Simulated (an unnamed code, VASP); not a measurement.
# Pt (321) in two plane-wave programs, part 2 of 2

Wanted: the spread between two codes on one cell, functional and k mesh. Of the first pair: The structure shown is the start of the unnamed-code relaxation below; VASP solves that cell, so the two are compared at the walk's first step.

VASP 6.6.1 and the unnamed code.

So far: The structure; the unnamed code: relaxation, PBE.

### 3. VASP: single point, PBE, start cell, pair 1

Level of this step: PBE; plane waves and PAW (Pt) (VASP).

The same cell, functional, mesh and smearing now go to VASP, with its own data sets.

Lines of VASP's logs that name or quote its potential files are left out.

Input file INCAR:

```
SYSTEM = Pt
PREC = Accurate
ENCUT = 400
EDIFF = 1E-06
NELM = 120
ISMEAR = 1
SIGMA = 0.1
LREAL = .FALSE.
ALGO = Normal
GGA = PE
NBANDS = 148
LASPH = .TRUE.
LORBIT = 11
LWAVE = .FALSE.
LCHARG = .FALSE.
ISIF = 2
LDIPOL = .TRUE.
IDIPOL = 3
DIPOL = 0.5 0.5 0.5
LVHAR = .TRUE.
GGA_COMPAT = .FALSE.
NELMDL = -8
KPAR = 4
```

Input file POSCAR:

```
Pt
1.0
    4.8009998959      0.0000000000      0.0000000000
   -1.6003332986      5.9878989081      0.0000000000
    0.0000000000      0.0000000000     28.0481367854
Pt
24
Direct
    0.8571429678      0.5714286518      0.2852239370
    0.2857143794      0.3571428865      0.3039001152
    0.7142858524      0.1428572124      0.3225762934
    0.1428572214      0.9285715383      0.3412524715
    0.5714286716      0.7142858565      0.3599286497
    0.0000000445      0.5000000077      0.3786048278
    0.4285714948      0.2857143259      0.3972810060
    0.8571428636      0.0714286518      0.4159571842
    0.2857143368      0.8571429777      0.4346333624
    0.7142857483      0.6428572124      0.4533095584
    0.1428571598      0.4285714471      0.4719857365
    0.5714286438      0.2142857730      0.4906619147
    0.0000000723      0.0000000912      0.5093380929
    0.4285715562      0.7857144171      0.5280142711
    0.8571429678      0.5714286518      0.5466904492
    0.2857143794      0.3571428865      0.5653666452
    0.7142858524      0.1428572124      0.5840428234
    0.1428572214      0.9285715383      0.6027190016
    0.5714286716      0.7142858565      0.6213951798
    0.0000000445      0.5000000077      0.6400713579
    0.4285714948      0.2857143259      0.6587475361
    0.8571428636      0.0714286518      0.6774237142
    0.2857143368      0.8571429777      0.6960998924
    0.7142857483      0.6428572124      0.7147760706
```

Input file KPOINTS:

```
Automatic mesh
0
Gamma
8 6 1
0 0 0
```

Potentials, in the order of the species: Pt (PBE family, release 64).

Run with:

```
$ mpirun -np 4 vasp_std
```

Numbers of over 12 decimals in the logs are rounded to 6 here.

Log:

```text
[banner, memory and clock lines left out]
running    4 mpi-ranks, on    1 nodes
 distrk:  each k-point on    1 cores,    4 groups
 distr:  one band on    1 cores,    1 groups

 POSCAR found type information on POSCAR Pt
 POSCAR found :  1 types and      24 ions
|                                                                             |
|               ----> ADVICE to this user running VASP <----                  |
|                                                                             |
|     You have a (more or less) 'large supercell' and for larger cells it     |
|     might be more efficient to use real-space projection operators.         |
|     Therefore, try LREAL= Auto in the INCAR file.                           |
|     Mind: For very accurate calculation, you might also keep the            |
|     reciprocal projection scheme (i.e. LREAL=.FALSE.).                      |
|                                                                             |

 LDA part: xc-table for (Slater+PW92), standard interpolation
 POSCAR, INCAR and KPOINTS ok, starting setup
 FFT: planning ... GRIDC
 FFT: planning ... GRID_SOFT
 FFT: planning ... GRID
 WAVECAR not read
 entering main loop
       N       E                     dE             d eps       ncg     rms          rms(c)
DAV:   1     0.144551206071E+04    0.14455E+04   -0.96882E+04  7712   0.116E+03
DAV:   2    -0.547867718089E+02   -0.15003E+04   -0.13813E+04  8960   0.272E+02
DAV:   3    -0.145248981955E+03   -0.90462E+02   -0.81548E+02  9008   0.606E+01
DAV:   4    -0.148456841510E+03   -0.32079E+01   -0.31284E+01  9880   0.110E+01
DAV:   5    -0.148540017313E+03   -0.83176E-01   -0.83001E-01  9400   0.180E+00
DAV:   6    -0.148543486240E+03   -0.34689E-02   -0.34680E-02 10116   0.354E-01
DAV:   7    -0.148543605836E+03   -0.11960E-03   -0.11957E-03  9552   0.628E-02
DAV:   8    -0.148543611217E+03   -0.53811E-05   -0.53802E-05  9244   0.124E-02    0.560E+01
DAV:   9    -0.161363059973E+03   -0.12819E+02   -0.36796E+01  8456   0.322E+01    0.617E+01
DAV:  10    -0.150832815929E+03    0.10530E+02   -0.30442E+01  9032   0.389E+01    0.335E+01
DAV:  11    -0.161761065002E+03   -0.10928E+02   -0.30322E+01  8232   0.357E+01    0.402E+01
DAV:  12    -0.144698228452E+03    0.17063E+02   -0.11354E+01  7972   0.194E+01    0.169E+01
DAV:  13    -0.142494060639E+03    0.22042E+01   -0.17724E+01  8220   0.227E+01    0.192E+01
DAV:  14    -0.139772989625E+03    0.27211E+01   -0.40949E+00  8004   0.102E+01    0.883E+00
[...]
DAV:  33    -0.139314982222E+03   -0.23005E-04   -0.24161E-06  5864   0.493E-03    0.571E-03
DAV:  34    -0.139314988911E+03   -0.66892E-05   -0.38595E-07  5252   0.207E-03    0.422E-03
DAV:  35    -0.139314996275E+03   -0.73638E-05   -0.46584E-07  5140   0.174E-03    0.362E-03
DAV:  36    -0.139315003392E+03   -0.71173E-05   -0.30233E-07  5088   0.225E-03    0.127E-03
DAV:  37    -0.139315007888E+03   -0.44956E-05   -0.11228E-07  4868   0.897E-04    0.831E-04
DAV:  38    -0.139315011483E+03   -0.35952E-05   -0.64196E-08  4948   0.572E-04    0.929E-04
DAV:  39    -0.139315018651E+03   -0.71682E-05   -0.20825E-07  4980   0.944E-04    0.101E-03
DAV:  40    -0.139315019415E+03   -0.76341E-06   -0.41399E-08  4820   0.487E-04
   1 F= -.13931502E+03 E0= -.13931123E+03  d E =-.113644E-01
```

Parts of OUTCAR (step 3):

```text
ion  position               nearest neighbor table
   1  0.857  0.571  0.285-   6 2.77   4 2.77   3 2.77   5 2.77   2 2.77   2 2.77
   2  0.286  0.357  0.304-   4 2.77   3 2.77   7 2.77   6 2.77   3 2.77   1 2.77   1 2.77   5 2.77

  LATTYP: Found a simple monoclinic cell.
 ALAT       =     4.8009998959
 B/A-ratio  =     5.8421448435
 C/A-ratio  =     1.2909944487
 COS(beta)  =    -0.2581988897

 Subroutine GETGRP returns: Found  2 space group operations
 (whereof  1 operations were pure point group operations)

The static configuration has the point symmetry C_1 .
 The point group associated with its full space group is S_2 .

 Found     26 irreducible k-points:

   k-points           NKPTS =     26   k-points in BZ     NKDIM =     26   number of bands    NBANDS=    148

   dimension x,y,z NGX =    32 NGY =   40 NGZ =  192
   dimension x,y,z NGXF=    64 NGYF=   80 NGZF=  384

   ENCUT  =  400.0 eV  29.40 Ry    5.42 a.u.   7.83 10.11 45.74*2*pi/ulx,y,z

   NELECT =     240.0000    total number of electrons

 k-points in reciprocal lattice and weights: Automatic mesh
   0.00000000  0.00000000  0.00000000       0.021
   0.12500000  0.00000000  0.00000000       0.042
   0.25000000  0.00000000  0.00000000       0.042
   0.37500000 -0.00000000  0.00000000       0.042
   0.50000000  0.00000000  0.00000000       0.021
   0.00000000  0.16666667  0.00000000       0.042
   0.12500000  0.16666667  0.00000000       0.042
   0.25000000  0.16666667  0.00000000       0.042
   0.37500000  0.16666667  0.00000000       0.042
[...]
0.37500000  0.50000000  0.00000000       0.042
   0.50000000  0.50000000  0.00000000       0.021

 dipolmoment           0.000000      0.000000     -0.000016 electrons x Angstroem

 average (electrostatic) potential at core
       1 -71.0342       2 -71.4365       3 -71.6222       4 -71.8027       5 -72.0000
       6 -72.1122       7 -72.1002       8 -72.0970       9 -72.1049      10 -72.0628
      11 -72.1302      12 -72.1200      13 -72.1200      14 -72.1302      15 -72.0628
      16 -72.1050      17 -72.0971      18 -72.1003      19 -72.1122      20 -72.0001
      21 -71.8028      22 -71.6223      23 -71.4366      24 -71.0343

 E-fermi :   2.0613

 k-point     1 :       0.0000    0.0000    0.0000
  band No.  band energies     occupation
    ...
    116       1.8286      2.00483
    117       1.8357      2.00640
    118       1.8931      2.03864
    119       1.9226      2.06445
    120       1.9823      1.97511
    121       2.1305      0.08644
    122       2.1780     -0.06978
    123       2.2156     -0.05148
    124       2.3887     -0.00004
    125       2.5225     -0.00000
    ...

 k-point     2 :       0.1250    0.0000    0.0000
  band No.  band energies     occupation
    ...
    117       1.9765      2.00303
    118       1.9872      1.94717
    119       1.9973      1.87468
    120       2.0325      1.46586
    121       2.0830      0.64303
    122       2.1021      0.36987
    123       2.2834     -0.00736
    124       2.3067     -0.00285
    125       2.3657     -0.00015
    126       2.4698     -0.00000
    ...

 k-point     3 :       0.2500    0.0000    0.0000
  band No.  band energies     occupation
    ...
    115       1.8161      2.00286
    116       1.8378      2.00696
    117       1.9049      2.04942
    118       1.9608      2.05145
    119       2.0641      0.95361
    120       2.1085      0.29194
    121       2.1409      0.02228
    122       2.1667     -0.05962
    123       2.2019     -0.06315
    124       2.2439     -0.02696
    ...

  Total        0.9983485      2.4756077     12.1721819     -1.0598808      1.7617554     -0.1422388
  in kB        1.9837300      4.9190613     24.1862670     -2.1059954      3.5006285     -0.2826302
  external PRESSURE =      10.3630194 kB  Pullay stress =       0.0000000 kB

  energy-cutoff  :      400.00
  volume of cell :      806.33
      direct lattice vectors                 reciprocal lattice vectors
     4.800999896  0.000000000  0.000000000     0.208289944  0.055667829  0.000000000
    -1.600333299  5.987898908  0.000000000     0.000000000  0.167003487  0.000000000
     0.000000000  0.000000000 28.048136785     0.000000000  0.000000000  0.035652992

 POSITION                                       TOTAL-FORCE (eV/Angst)
 -----------------------------------------------------------------------------------
      3.20067      3.42166      8.00000         0.125931     -0.462910      0.977533
      0.80017      2.13854      8.52383        -0.065329      0.027556     -0.160002
      3.20067      0.85541      9.04766         0.008419      0.019755     -0.644688
     -0.80017      5.56019      9.57150         0.071086     -0.149054     -1.121298
      1.60033      4.27707     10.09533        -0.131301      0.387804     -0.977850
     -0.80017      2.99395     10.61916         0.013566      0.295660     -0.029433
      1.60033      1.71083     11.14299        -0.076541     -0.016350      0.082655
      4.00083      0.42771     11.66682        -0.040712     -0.008418      0.182405
      0.00000      5.13249     12.19066         0.076450     -0.064992      0.087701
      2.40050      3.84936     12.71449         0.018804     -0.034033      0.112820
      0.00000      2.56624     13.23832        -0.069369      0.022989     -0.113488
      2.40050      1.28312     13.76215        -0.052014      0.021750     -0.020102
      0.00000      0.00000     14.28598         0.052014     -0.021750      0.020102
      0.80017      4.70478     14.80982         0.069369     -0.022989      0.113488
      3.20067      3.42166     15.33365        -0.018804      0.034033     -0.112820
      0.80017      2.13854     15.85748        -0.076450      0.064992     -0.087701
      3.20067      0.85541     16.38131         0.040712      0.008418     -0.182405
     -0.80017      5.56019     16.90515         0.076541      0.016350     -0.082655
      1.60033      4.27707     17.42898        -0.013566     -0.295660      0.029433
     -0.80017      2.99395     17.95281         0.131301     -0.387804      0.977850
      1.60033      1.71083     18.47664        -0.071086      0.149054      1.121298
      4.00083      0.42771     19.00047        -0.008419     -0.019755      0.644688
      0.00000      5.13249     19.52430         0.065329     -0.027556      0.160002
      2.40050      3.84936     20.04814        -0.125931      0.462910     -0.977533
 -----------------------------------------------------------------------------------
    total drift:                                0.000008     -0.000039     -0.002386

  FREE ENERGIE OF THE ION-ELECTRON SYSTEM (eV)
  ---------------------------------------------------
  free  energy   TOTEN  =      -139.3150194148 eV

  energy  without entropy=     -139.3036550222  energy(sigma->0) =     -139.31123128

 vacuum level on the upper side and lower side of the slab         7.387         7.387

 total charge
# of ion       s       p       d       tot
------------------------------------------
    1        0.601   0.287   8.097   8.985
    2        0.626   0.419   8.023   9.067
    3        0.629   0.471   8.017   9.118
    4        0.639   0.527   8.007   9.173
    5        0.636   0.573   8.010   9.219
    6        0.632   0.606   8.029   9.268
    7        0.636   0.606   8.041   9.283
    8        0.636   0.608   8.044   9.288
    9        0.639   0.611   8.046   9.295
   10        0.638   0.610   8.054   9.302
   11        0.640   0.615   8.042   9.297
   12        0.639   0.615   8.044   9.299
   13        0.639   0.615   8.044   9.299
   14        0.640   0.615   8.042   9.297
   15        0.638   0.610   8.054   9.302
   16        0.639   0.611   8.046   9.295
   17        0.636   0.608   8.044   9.288
   18        0.636   0.606   8.041   9.283
   19        0.632   0.606   8.029   9.268
   20        0.636   0.573   8.010   9.219
   21        0.639   0.527   8.007   9.173
   22        0.629   0.471   8.017   9.118
   23        0.626   0.419   8.023   9.067
   24        0.601   0.287   8.097   8.985
--------------------------------------------------
tot         15.183  13.093 192.912 221.188

[... 3 further parts left out ...]
```

### 4. Differences

Known differences besides the potentials themselves: the data sets hold 432 valence electrons in the unnamed code (on its default PAW (the set named soft_2) files) and 240 in VASP; the cutoff is 420 eV in the unnamed code and 400 eV in VASP. Total energies have different zeros and are not compared.

Forces on 9 of the 24 atoms, those with the largest forces and the largest differences (eV/Å; atoms numbered as in POSCAR):

| atom | unnamed code x, y, z | VASP x, y, z |
| --- | --- | --- |
| Pt1 | 0.125, -0.463, 0.959 | 0.126, -0.463, 0.978 |
| Pt3 | 0.009, 0.015, -0.669 | 0.008, 0.020, -0.645 |
| Pt4 | 0.073, -0.149, -1.141 | 0.071, -0.149, -1.121 |
| Pt5 | -0.134, 0.391, -0.990 | -0.131, 0.388, -0.978 |
| Pt20 | 0.134, -0.391, 0.990 | 0.131, -0.388, 0.978 |
| Pt21 | -0.073, 0.149, 1.141 | -0.071, 0.149, 1.121 |
| Pt22 | -0.009, -0.015, 0.669 | -0.008, -0.020, 0.645 |
| Pt23 | 0.067, -0.022, 0.180 | 0.065, -0.028, 0.160 |
| Pt24 | -0.125, 0.463, -0.959 | -0.126, 0.463, -0.978 |

The forces differ by 7.5 meV/Å r.m.s., which is 2.2 % of the r.m.s. force of 0.343 eV/Å (both taken over all components). Where the cell holds vacuum, a pressure given here is an average over it and none of the material.

### 5. The unnamed code: relaxation, PBE

This run makes the geometry at which the two programs are then compared.

The structure compared here is the end of the unnamed-code relaxation.

This is the run of step 2 again, met here at its other cell.

### 6. VASP: single point, PBE, relaxed atoms in a fixed cell, pair 2

The same cell, functional, mesh and smearing now go to VASP, with its own data sets.

INCAR is that of step 3.

Input file POSCAR:

```
Pt
1.0
    4.8009998959      0.0000000000      0.0000000000
   -1.6003332986      5.9878989081      0.0000000000
    0.0000000000      0.0000000000     28.0481367854
Pt
24
Direct
    0.8544281070      0.5528957424      0.2866615878
    0.2840916418      0.3529040973      0.3010749568
    0.7171307350      0.1368595370      0.3169000722
    0.1457258938      0.9248468791      0.3303781334
    0.5647223170      0.7218811964      0.3529113734
    0.0010934897      0.5077758763      0.3779851954
    0.4309530584      0.2847892723      0.3948023635
    0.8628761653      0.0687762883      0.4126276458
    0.2914671961      0.8605482619      0.4326542261
    0.7113310205      0.6459565513      0.4523064703
    0.1398017966      0.4295981175      0.4705895753
    0.5714285700      0.2142857111      0.4906619110
    0.9999999986      0.9999999968      0.5093380904
    0.4316267719      0.7846875903      0.5294104261
    0.8600975480      0.5683291565      0.5476935310
    0.2799613724      0.3537374460      0.5673457752
    0.7085524032      0.1455094195      0.5873723556
    0.1404755101      0.9294964355      0.6051976378
    0.5703350788      0.7065098316      0.6220148058
    0.0067062515      0.4924045115      0.6470886279
    0.4257026748      0.2894388287      0.6696218680
    0.8542978335      0.0774261708      0.6830999292
    0.2873369267      0.8613816105      0.6989250444
    0.7170004615      0.6613899655      0.7133384135
```

KPOINTS is that of step 3.

Run with:

```
$ mpirun -np 4 vasp_std
```

Log:

```text
[banner, memory and clock lines left out]
running    4 mpi-ranks, on    1 nodes
[...]
[... a notice as in an earlier step ...]

 LDA part: xc-table for (Slater+PW92), standard interpolation
 POSCAR, INCAR and KPOINTS ok, starting setup
[...]
entering main loop
       N       E                     dE             d eps       ncg     rms          rms(c)
DAV:   1     0.143558731931E+04    0.14356E+04   -0.96789E+04  7712   0.116E+03
DAV:   2    -0.569479638082E+02   -0.14925E+04   -0.13731E+04  9000   0.271E+02
DAV:   3    -0.145988362040E+03   -0.89040E+02   -0.80462E+02  9032   0.601E+01
DAV:   4    -0.149149686979E+03   -0.31613E+01   -0.30800E+01  9872   0.109E+01
[...]
DAV:  41    -0.140021060123E+03   -0.35366E-05   -0.89504E-08  4816   0.909E-04    0.477E-04
DAV:  42    -0.140021061451E+03   -0.13276E-05   -0.52591E-08  4824   0.521E-04    0.576E-04
DAV:  43    -0.140021061879E+03   -0.42772E-06   -0.21568E-08  4628   0.322E-04
   1 F= -.14002106E+03 E0= -.14002098E+03  d E =-.245649E-03
```

Parts of OUTCAR (step 6):

```text
  Total       -7.2266349     -2.2551917     -1.1418683     -1.3541928     -0.0572052     -0.0459424
  in kB      -14.3594077     -4.4810921     -2.2689055     -2.6907968     -0.1136674     -0.0912882
  external PRESSURE =      -7.0364684 kB  Pullay stress =       0.0000000 kB

 POSITION                                       TOTAL-FORCE (eV/Angst)
 -----------------------------------------------------------------------------------
      3.21729      3.31068      8.04032         0.003687     -0.000189      0.032623
      0.79916      2.11315      8.44459         0.002097      0.005639      0.020616
      3.22392      0.81950      8.88846         0.003358      0.006278      0.020881
     -0.78043      5.53789      9.26649         0.000624     -0.001249      0.008060
      1.55598      4.32255      9.89851        -0.000544     -0.000407      0.001164
     -0.80736      3.04051     10.60178        -0.003698     -0.002999     -0.002888
      1.61325      1.70529     11.07347        -0.001366     -0.002024     -0.001254
      4.03260      0.41183     11.57344         0.000111     -0.001131      0.001684
      0.02217      5.15288     12.13514         0.002682     -0.002229     -0.002983
      2.38135      3.86792     12.68635         0.002194     -0.000083      0.001545
     -0.01631      2.57239     13.19916        -0.001213      0.000929     -0.002266
      2.40050      1.28312     13.76215        -0.087706      0.002939     -0.110462
      3.20067      5.98790     14.28598         0.087706     -0.002939      0.110462
      0.81648      4.69863     14.84898         0.001213     -0.000929      0.002266
[...]
-----------------------------------------------------------------------------------
    total drift:                               -0.000004      0.000011     -0.000462

  FREE ENERGIE OF THE ION-ELECTRON SYSTEM (eV)
  ---------------------------------------------------
  free  energy   TOTEN  =      -140.0210618785 eV

  energy  without entropy=     -140.0208162298  energy(sigma->0) =     -140.02098000

[... 2 parts as in an earlier step ...]

[... 1 further part left out ...]
[key lines of the parts left out:]
E-fermi :   1.9894
```

### 7. Differences

What differs besides the data sets and the points named for the pairs above, as far as they apply: the data sets hold 432 valence electrons in the unnamed code (on its default PAW (the set named soft_2) files) and 240 in VASP. Total energies have different zeros and are not compared.

Compared:

| quantity | unnamed code | VASP | difference |
| --- | --- | --- | --- |
| work function, lower of the two faces (eV) | 5.42 | 5.42 | 0.00 |
| work function, higher of the two faces (eV) | 5.42 | 5.42 | 0.00 |

Forces on 7 of the 24 atoms, those with the largest forces and the largest differences (eV/Å; atoms numbered as in POSCAR):

| atom | unnamed code x, y, z | VASP x, y, z |
| --- | --- | --- |
| Pt1 | 0.001, 0.003, 0.004 | 0.004, 0.000, 0.033 |
| Pt2 | 0.001, 0.001, 0.001 | 0.002, 0.006, 0.021 |
| Pt3 | 0.003, 0.000, 0.001 | 0.003, 0.006, 0.021 |
| Pt12 | -0.089, 0.003, -0.111 | -0.088, 0.003, -0.110 |
| Pt13 | 0.089, -0.003, 0.111 | 0.088, -0.003, 0.110 |
| Pt22 | -0.003, 0.000, -0.001 | -0.003, -0.006, -0.021 |
| Pt24 | -0.001, -0.003, -0.004 | -0.004, 0.000, -0.033 |

The forces differ by 7.2 meV/Å r.m.s., which is 29.0 % of the r.m.s. force of 0.025 eV/Å (both taken over all components). Where the cell holds vacuum, a pressure given here is an average over it and none of the material.

### 8. Results

```json
{
 "r.m.s. force difference (single point, PBE, start cell, pair 1)": "2.2 % of the r.m.s. force",
 "difference in work function, lower of the two faces (single point, PBE, relaxed atoms in a fixed cell, pair 2)": "-0.0029 eV",
 "r.m.s. force difference (single point, PBE, relaxed atoms in a fixed cell, pair 2)": "7.2 meV/Å"
}
```

In words: The r.m.s. force difference is 2.2 % of the r.m.s. force (single point, PBE, start cell, pair 1), within the 3 % picked in this series as the mark of a large difference. The data sets hold unlike numbers of valence electrons (432 in the unnamed code and 240 in VASP), so part of the differences may come from the potentials. Such differences can come from data sets, numerical settings and the points named under the comparisons, not from the functional's error against experiment.

[Lines on the potential files, build, host, timing and source positions are cut from VASP's logs without a mark.]

[Logs are printed without paths, hosts, clocks, repeated set-up lines and the standing remarks that a program may print on its own settings, such as how far it seeks lower states.]

[Hosts, paths, dates, database ids (printed as entryN), source tags and the programs' standing remarks are cut or masked in the printed files.]

[VASP runs that did not converge can be left out without a line of their own.]
